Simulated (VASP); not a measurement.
A convergence study with VASP on Li2O (space group no. 225 when undisturbed): a few settings are varied, all else stays as given below, so the limit is that of these other settings. One atom is moved off its site, so that forces are finite.

```
Li2O
1.0
    0.00000     2.29845     2.29845
    2.29845     0.00000     2.29845
    2.29845     2.29845     0.00000
Li O
2 1
Direct
  0.25000   0.25000   0.25000
  0.75000   0.75000   0.75000
  0.01088   0.01088   0.98912
```

The numbers are results of LDA (Ceperley-Alder, Perdew-Zunger), VASP's LDA PAW potentials (set 64) (plane waves; VASP), not measurements. The last row used: 400 eV cut-off, 14×14×14 Γ-centred mesh shifted by (0.5, 0.5, 0.5), Fermi-Dirac smearing of 0.020 eV, potentials Li_sv O.

Gaps are read on the run's mesh. These shifted meshes never hold Γ, so they miss the band edge there and the gap comes down slowly as the mesh gets denser. The 400 eV cut-off is low for Li_sv, so the pressures hold a large Pulay stress: they show convergence with the mesh, not the crystal's true pressure at this volume.

```tsv
setting	E (eV/atom)	pressure (GPa)	largest force (eV/Å)	gap on the mesh (eV)	irreducible k-points
2×2×2 mesh	-5.2666	-13.32	0.284	7.059	3
3×3×3 mesh	-5.2573	-14.18	0.285	5.946	10
4×4×4 mesh	-5.2592	-13.98	0.290	5.473	20
5×5×5 mesh	-5.2578	-14.13	0.286	5.237	39
6×6×6 mesh	-5.2590	-13.99	0.288	5.103	63
7×7×7 mesh	[?]	[?]	0.287	[?]	100
8×8×8 mesh	-5.2583	-14.06	0.288	4.966	144
9×9×9 mesh	-5.2583	-14.07	0.288	4.929	205
10×10×10 mesh	-5.2582	-14.08	0.287	4.902	275
11×11×11 mesh	-5.2582	-14.08	0.287	4.881	366
12×12×12 mesh	-5.2582	-14.08	0.288	4.866	468
13×13×13 mesh	-5.2582	-14.08	0.287	4.854	595
14×14×14 mesh	-5.2583	-14.07	0.288	[?]	735
```

Q: Complete the blanks.

A: 
- 7×7×7 mesh, E (eV/atom): -5.2581
- 7×7×7 mesh, pressure (GPa): -14.09
- 7×7×7 mesh, gap on the mesh (eV): 5.021
- 14×14×14 mesh, gap on the mesh (eV): 4.844

Left out are rungs that failed or repeat a setting and relaxations that didn't move; long series are thinned to 24 rows.

The structure is a typed Li2O crystal (space group no. 225). The cell was not relaxed at this level, it is distorted from the ideal structure.
